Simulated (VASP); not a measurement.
Given:

```xyz
4
Lattice="4.2736 0.0000 0.0000 -2.1368 3.7011 0.0000 0.0000 0.0000 7.2912" Properties=species:S:1:pos:R:3 pbc="T T T"
Cr     0.0000     2.4674     0.0371
Cr     2.1368     1.2337     3.6827
Te     0.0000     2.4674     2.6971
Te     2.1368     1.2337     6.3427
```
Starting moments (μB, in the order of the record's atoms Cr Cr Te Te): 3.7 3.7 -0.1 -0.1.

Method: PBEsol GGA, VASP's PBE PAW potentials (set 64) (plane waves; VASP 6.6.1). Settings: 400 eV cut-off, 9×9×5 Γ-centred mesh, tetrahedra with Blöchl corrections, potentials Cr_pv Te.

The cores are frozen, which limits the accuracy of field gradients.

### Question
Give the principal components of the electric field gradient (V/Å²) and the asymmetry η at each nucleus.

### Answer

```tsv
atom	Vxx	Vyy	Vzz	η
Cr1	4.1	4.1	-8.2	0.00
Cr2	4.1	4.1	-8.2	0.00
Te3	4.7	4.7	-9.5	0.00
Te4	4.7	4.7	-9.5	0.00
```

The structure was generated: CrTe was put into the wurtzite type (P6_3mc), which need not be its known phase. It was relaxed first, which changed the volume by -12 %.
